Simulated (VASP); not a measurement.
# EuF2 (Fm-3m) in VASP: single point with r2SCAN+U

Aim: the single point of EuF2 with r2SCAN+U.

All numbers are computed with VASP 6.6.1; they aren't measurements. Logs are shortened: lines on timing, memory, paths and dates and some standing lists are left out, and cuts for length are marked.

## Step 1: The cell of the first run

It takes space group Fm-3m (No. 225, cubic). Conventional cell: a = 5.796 Å, b = 5.796 Å, c = 5.796 Å, α = 90.00°, β = 90.00°, γ = 90.00°. Eu (site symmetry m-3m) has 8 F at 2.51 Å within 3.3 Å. Within 3.3 Å of F (site symmetry -43m) lie 4 Eu at 2.51 Å and 6 F at 2.90 Å.

## Step 2: Single point, r2SCAN+U, collinear spin, ferromagnetic start

POSCAR reads:

```
EuF2
1.0
    0.0000000000      2.8979990200      2.8979990200
    5.7959980400      2.8979990200      2.8979990200
    5.7959980400      5.7959980400      0.0000000000
Eu F
2 4
Direct
    0.0000000000      0.0000000000      0.0000000000
    0.0000000000      0.0000000000      0.5000000000
    0.2500000000      0.2500000000      0.0000000000
    0.7500000000      0.7500000000      0.0000000000
    0.2500000000      0.2500000000      0.5000000000
    0.7500000000      0.7500000000      0.5000000000
```

INCAR.step1 reads:

```
SYSTEM = EuF2
  PREC = Accurate
  ENCUT = 800
  ISMEAR = 0
  SIGMA = 0.05
  LREAL = .FALSE.
  LASPH = .TRUE.
  NELM = 200
  ISPIN = 2
  MAGMOM = 7 7 0 0 0 0
  LMAXMIX = 6
  LDAU = .TRUE.
  LDAUTYPE = 2
  LDAUL = 3 -1
  LDAUU = 4 0
  LDAUJ = 0 0
  NBANDS = 44
  GGA = PE
  ALGO = Normal
  EDIFF = 1E-5
  LWAVE = .TRUE.
  LCHARG = .FALSE.
  GGA_COMPAT = .FALSE.
  KPAR = 4
```

INCAR.step2 reads:

```
SYSTEM = EuF2
  PREC = Accurate
  ENCUT = 800
  EDIFF = 1E-6
  ISMEAR = 0
  SIGMA = 0.05
  LREAL = .FALSE.
  LASPH = .TRUE.
  NELM = 200
  ALGO = Normal
  ISIF = 2
  LWAVE = .FALSE.
  LCHARG = .FALSE.
  ISPIN = 2
  MAGMOM = 7 7 0 0 0 0
  LORBIT = 11
  LMAXMIX = 6
  LDAU = .TRUE.
  LDAUTYPE = 2
  LDAUL = 3 -1
  LDAUU = 4 0
  LDAUJ = 0 0
  LDAUPRINT = 1
  METAGGA = R2SCAN
  LMIXTAU = .TRUE.
  NBANDS = 44
  ISTART = 1
  GGA_COMPAT = .FALSE.
  KPAR = 4
```

KPOINTS reads:

```
regular mesh
0
G
  6 6 6
  0 0 0
```

Potentials or basis: VASP PAW PBE potentials, release 64 (Eu, F).

Launch:

```console
$ cat potpaw_PBE.64/Eu/POTCAR potpaw_PBE.64/F/POTCAR > POTCAR
$ cp INCAR.step1 INCAR
$ mpirun -np 4 vasp_std > vasp.out
$ cp INCAR.step2 INCAR
$ mpirun -np 4 vasp_std > vasp.out
```

OUTCAR:

```text
SYSTEM = EuF2
   PREC = Accurate
   ENCUT = 800
   EDIFF = 1E-6
   ISMEAR = 0
   LREAL = .FALSE.
   LASPH = .TRUE.
   NELM = 200
   ISIF = 2
   ISPIN = 2
   LORBIT = 11
   METAGGA = R2SCAN
   ISTART = 1

 ion  position               nearest neighbor table
   1  0.000  0.000  0.000-   4 2.51   3 2.51   3 2.51   4 2.51   6 2.51   5 2.51   5 2.51   6 2.51

   2  0.000  0.000  0.500-   6 2.51   5 2.51   4 2.51   5 2.51   6 2.51   3 2.51   3 2.51   4 2.51

   3  0.250  0.250  0.000-   1 2.51   2 2.51   1 2.51   2 2.51
   4  0.750  0.750  0.000-   1 2.51   2 2.51   2 2.51   1 2.51
   5  0.250  0.250  0.500-   2 2.51   1 2.51   1 2.51   2 2.51
   6  0.750  0.750  0.500-   2 2.51   1 2.51   1 2.51   2 2.51

  LATTYP: Found a simple tetragonal cell.
 ALAT       =     4.0983895178
 C/A-ratio  =     1.4142135624

  Lattice vectors:

 A1 = (   0.0000000000,  -2.8979990200,   2.8979990200)
 A2 = (   0.0000000000,  -2.8979990200,  -2.8979990200)
 A3 = (   5.7959980400,   0.0000000000,   0.0000000000)

Analysis of symmetry for initial positions (statically):
=====================================================================
 Subroutine PRICEL returns following result:

  LATTYP: Found a face centered cubic cell.
 ALAT       =     5.7959980400
[... 12 lines left out ...]
 Subroutine GETGRP returns: Found 16 space group operations
 (whereof 16 operations were pure point group operations)
 out of a pool of 16 trial point group operations.

The static configuration has the point symmetry D_4h.

Analysis of symmetry for dynamics (positions and initial velocities):
=====================================================================
 Subroutine PRICEL returns following result:

  LATTYP: Found a face centered cubic cell.
 ALAT       =     5.7959980400
[... 12 lines left out ...]
 Subroutine GETGRP returns: Found 16 space group operations
 (whereof 16 operations were pure point group operations)
 out of a pool of 16 trial point group operations.

The dynamic configuration has the point symmetry D_4h.

Analysis of structural, dynamic, and magnetic symmetry:
=====================================================================
 Subroutine PRICEL returns following result:

  LATTYP: Found a face centered cubic cell.
 ALAT       =     5.7959980400
[... 12 lines left out ...]
 Subroutine GETGRP returns: Found 16 space group operations
 (whereof 16 operations were pure point group operations)
 out of a pool of 16 trial point group operations.

The overall configuration has the point symmetry D_4h.

 Subroutine INISYM returns: Found 16 space group operations
 (whereof 16 operations are pure point group operations),
 and found     2 'primitive' translations

[... 188 lines left out ...]
 -0.0016 -0.0000  0.9810  0.0000  0.0000 -0.0000 -0.0000
  0.0000 -0.0000  0.0000  0.9789 -0.0000 -0.0000  0.0000
  0.0000 -0.0000  0.0000 -0.0000  0.9810 -0.0000  0.0016
 -0.0000 -0.0000 -0.0000 -0.0000 -0.0000  0.9823  0.0000
 -0.0000 -0.0000 -0.0000  0.0000  0.0016  0.0000  0.9802

spin component  2

  0.0019  0.0000  0.0004 -0.0000 -0.0000 -0.0000  0.0000
  0.0000  0.0073  0.0000 -0.0000 -0.0000 -0.0000 -0.0000
  0.0004  0.0000  0.0017  0.0000 -0.0000 -0.0000  0.0000
 -0.0000 -0.0000  0.0000  0.0022 -0.0000  0.0000 -0.0000
 -0.0000 -0.0000 -0.0000 -0.0000  0.0017 -0.0000 -0.0004
 -0.0000 -0.0000 -0.0000  0.0000 -0.0000  0.0014 -0.0000
  0.0000 -0.0000  0.0000 -0.0000 -0.0004 -0.0000  0.0019

 occupancies and eigenvectors

  o =  0.0014  v =  0.0000  0.0000  0.0000  0.0000  0.0000  0.0000  0.0000 -0.0007 -0.0000  0.0009 -0.0001 -0.0000  1.0000 -0.0000      0.0000  0.0000  0.0000  0.0000  0.0000  0.0000  0.0000  0.0000  0.0000  0.0000  0.0000  0.0000  0.0000  0.0000
  o =  0.0014  v =  0.0000  0.0000  0.0000  0.0000  0.0000  0.0000  0.0000 -0.6124 -0.0000  0.7905  0.0000 -0.0000 -0.0011 -0.0000      0.0000  0.0000  0.0000  0.0000  0.0000  0.0000  0.0000  0.0000  0.0000  0.0000  0.0000  0.0000  0.0000  0.0000
  o =  0.0014  v =  0.0000  0.0000  0.0000  0.0000  0.0000  0.0000  0.0000 -0.0000  0.0000  0.0000 -0.0000  0.7906  0.0000  0.6124      0.0000  0.0000  0.0000  0.0000  0.0000  0.0000  0.0000  0.0000  0.0000  0.0000  0.0000  0.0000  0.0000  0.0000
  o =  0.0022  v =  0.0000  0.0000  0.0000  0.0000  0.0000  0.0000  0.0000 -0.0000  0.0000 -0.0000 -0.0000 -0.6124 -0.0000  0.7906      0.0000  0.0000  0.0000  0.0000  0.0000  0.0000  0.0000  0.0000  0.0000  0.0000  0.0000  0.0000  0.0000  0.0000
  o =  0.0022  v =  0.0000  0.0000  0.0000  0.0000  0.0000  0.0000  0.0000  0.0001 -0.0000  0.0001  1.0000 -0.0000  0.0001  0.0000      0.0000  0.0000  0.0000  0.0000  0.0000  0.0000  0.0000  0.0000  0.0000  0.0000  0.0000  0.0000  0.0000  0.0000
  o =  0.0022  v =  0.0000  0.0000  0.0000  0.0000  0.0000  0.0000  0.0000  0.7905 -0.0000  0.6124 -0.0002 -0.0000 -0.0000  0.0000      0.0000  0.0000  0.0000  0.0000  0.0000  0.0000  0.0000  0.0000  0.0000  0.0000  0.0000  0.0000  0.0000  0.0000
  o =  0.0073  v =  0.0000  0.0000  0.0000  0.0000  0.0000  0.0000  0.0000  0.0000  1.0000  0.0000  0.0000 -0.0000  0.0000 -0.0000      0.0000  0.0000  0.0000  0.0000  0.0000  0.0000  0.0000  0.0000  0.0000  0.0000  0.0000  0.0000  0.0000  0.0000
  o =  0.9789  v = -0.0000 -0.0000 -0.0000  0.0000  0.6124  0.0000 -0.7906  0.0000  0.0000  0.0000  0.0000  0.0000  0.0000  0.0000      0.0000  0.0000  0.0000  0.0000  0.0000  0.0000  0.0000  0.0000  0.0000  0.0000  0.0000  0.0000  0.0000  0.0000
  o =  0.9789  v =  0.7905  0.0000  0.6124 -0.0042  0.0000 -0.0000 -0.0000  0.0000  0.0000  0.0000  0.0000  0.0000  0.0000  0.0000      0.0000  0.0000  0.0000  0.0000  0.0000  0.0000  0.0000  0.0000  0.0000  0.0000  0.0000  0.0000  0.0000  0.0000
  o =  0.9789  v =  0.0033  0.0000  0.0026  1.0000 -0.0000  0.0000  0.0000  0.0000  0.0000  0.0000  0.0000  0.0000  0.0000  0.0000      0.0000  0.0000  0.0000  0.0000  0.0000  0.0000  0.0000  0.0000  0.0000  0.0000  0.0000  0.0000  0.0000  0.0000
  o =  0.9823  v = -0.0000  0.0000  0.0000 -0.0000  0.7906  0.0000  0.6124  0.0000  0.0000  0.0000  0.0000  0.0000  0.0000  0.0000      0.0000  0.0000  0.0000  0.0000  0.0000  0.0000  0.0000  0.0000  0.0000  0.0000  0.0000  0.0000  0.0000  0.0000
  o =  0.9823  v =  0.6124 -0.0000 -0.7905  0.0000  0.0000 -0.0000  0.0000  0.0000  0.0000  0.0000  0.0000  0.0000  0.0000  0.0000      0.0000  0.0000  0.0000  0.0000  0.0000  0.0000  0.0000  0.0000  0.0000  0.0000  0.0000  0.0000  0.0000  0.0000
  o =  0.9823  v =  0.0000 -0.0000 -0.0000 -0.0000 -0.0000  1.0000 -0.0000  0.0000  0.0000  0.0000  0.0000  0.0000  0.0000  0.0000      0.0000  0.0000  0.0000  0.0000  0.0000  0.0000  0.0000  0.0000  0.0000  0.0000  0.0000  0.0000  0.0000  0.0000
  o =  0.9924  v = -0.0000 -1.0000  0.0000  0.0000  0.0000 -0.0000  0.0000  0.0000  0.0000  0.0000  0.0000  0.0000  0.0000  0.0000      0.0000  0.0000  0.0000  0.0000  0.0000  0.0000  0.0000  0.0000  0.0000  0.0000  0.0000  0.0000  0.0000  0.0000

 number of electron      62.0000004 magnetization      13.9999999

 Free energy of the ion-electron system (eV)
  ---------------------------------------------------
  ext. energy  EPLUGINS =         0.00000000
  ---------------------------------------------------
  free energy    TOTEN  =      -115.69434201 eV

  energy without entropy =     -115.69434201  energy(sigma->0) =     -115.69434201

 E-fermi :   3.4068     XC(G=0): -10.2624

 val. band max:        3.1133778428   @ k =   0.0000   0.0000   0.0000
 cond. band min:       4.4675305436   @ k =   0.0000   0.0000   0.0000
 fundamental gap:      1.3541527009
 Fermi energy:         3.4067571057

 spin component 1

 k-point     1 :       0.0000    0.0000    0.0000
  band No.  band energies     occupation
      1     -38.4537      1.00000
      2     -38.4080      1.00000
      3     -23.4783      1.00000
      4     -23.2934      1.00000
      5     -23.0598      1.00000
      6     -22.8697      1.00000
[... 2201 lines left out ...]
     42      13.0943      0.00000
     43      13.1349      0.00000

 [... further k-points ...]

 [bands above 43 left out]

------------------------ aborting loop because EDIFF is reached ----------------------------------------

  FORCE on cell =-STRESS in cart. coord.  units (eV):
  Direction    XX          YY          ZZ          XY          YZ          ZX
  --------------------------------------------------------------------------------------
  -------------------------------------------------------------------------------------
  Total        0.6606635      0.6599403      0.6599403      0.0000000      0.0000000      0.0000000
  in kB       10.8726694     10.8607687     10.8607687      0.0000000      0.0000000      0.0000000
  external PRESSURE =      10.8647356 kB  Pullay stress =       0.0000000 kB

 VOLUME and BASIS-vectors are now :
 -----------------------------------------------------------------------------
  energy-cutoff  :      800.00
  volume of cell :       97.35
      direct lattice vectors                 reciprocal lattice vectors
     0.000000000  2.897999020  2.897999020    -0.172532840  0.172532840  0.172532840
     5.795998040  2.897999020  2.897999020     0.172532840 -0.172532840  0.172532840
     5.795998040  5.795998040  0.000000000     0.000000000  0.172532840 -0.172532840

 POSITION                                       TOTAL-FORCE (eV/Angst)
 -----------------------------------------------------------------------------------
      0.00000      0.00000      0.00000         0.000000     -0.000000      0.000000
      2.89800      2.89800      0.00000         0.000000     -0.000000      0.000000
      1.44900      1.44900      1.44900        -0.000000      0.000000     -0.000000
      4.34700      4.34700      4.34700         0.000000     -0.000000     -0.000000
      4.34700      4.34700      1.44900        -0.000000      0.000000     -0.000000
      7.24500      7.24500      4.34700         0.000000     -0.000000     -0.000000
 -----------------------------------------------------------------------------------
    total drift:                                0.000000      0.000000      0.000000

  FREE ENERGIE OF THE ION-ELECTRON SYSTEM (eV)
  ---------------------------------------------------
  free  energy   TOTEN  =      -115.6943420140 eV

  energy  without entropy=     -115.6943420140  energy(sigma->0) =     -115.69434201

 total charge

# of ion       s       p       d       f       tot
--------------------------------------------------
    1        2.026   5.856   0.178   6.886  14.946
    2        2.026   5.856   0.178   6.886  14.946
    3        1.733   4.405   0.000   0.000   6.137
    4        1.733   4.405   0.000   0.000   6.137
    5        1.733   4.405   0.000   0.000   6.137
    6        1.733   4.405   0.000   0.000   6.137
--------------------------------------------------
tot         10.983  29.331   0.356  13.772  54.442

 magnetization (x)

# of ion       s       p       d       f       tot
--------------------------------------------------
    1       -0.031  -0.202   0.022   6.851   6.640
    2       -0.031  -0.202   0.022   6.851   6.640
    3       -0.001  -0.021   0.000   0.000  -0.022
    4       -0.001  -0.021   0.000   0.000  -0.022
    5       -0.001  -0.021   0.000   0.000  -0.022
    6       -0.001  -0.021   0.000   0.000  -0.022
--------------------------------------------------
tot         -0.065  -0.488   0.043  13.703  13.194
```

Wall time 22 min (4 MPI ranks of AMD EPYC 9R45 (Zen 5), shared host); peak memory 1.1 GiB.

What came out:

```yaml
Free_energy: -115.6943 eV
Pressure: 1.1 GPa
Band_gap_on_the_k_mesh: 1.35 eV
Net_moment: 14.00 μB per cell
Site_moments: Eu +6.64; F -0.02 μB
Valence_electrons_inside_the_program's_atomic_spheres: Eu 14.95; F 6.14
```

Eigenvalues of the final occupation matrices:
| site | spin | trace | eigenvalues |
| --- | --- | --- | --- |
| site 1 f | 1 | 6.88 | 0.98 0.98 0.98 0.98 0.98 0.98 0.99 |
| site 1 f | 2 | 0.02 | 0.00 0.00 0.00 0.00 0.00 0.00 0.01 |
| site 2 f | 1 | 6.88 | 0.98 0.98 0.98 0.98 0.98 0.98 0.99 |
| site 2 f | 2 | 0.02 | 0.00 0.00 0.00 0.00 0.00 0.00 0.01 |

Caveat: the PAW data sets were made with another functional, which shifts forces and pressure a little; spin-orbit coupling is left out, which moves the levels of the heavy elements. A k mesh can miss the band edges.
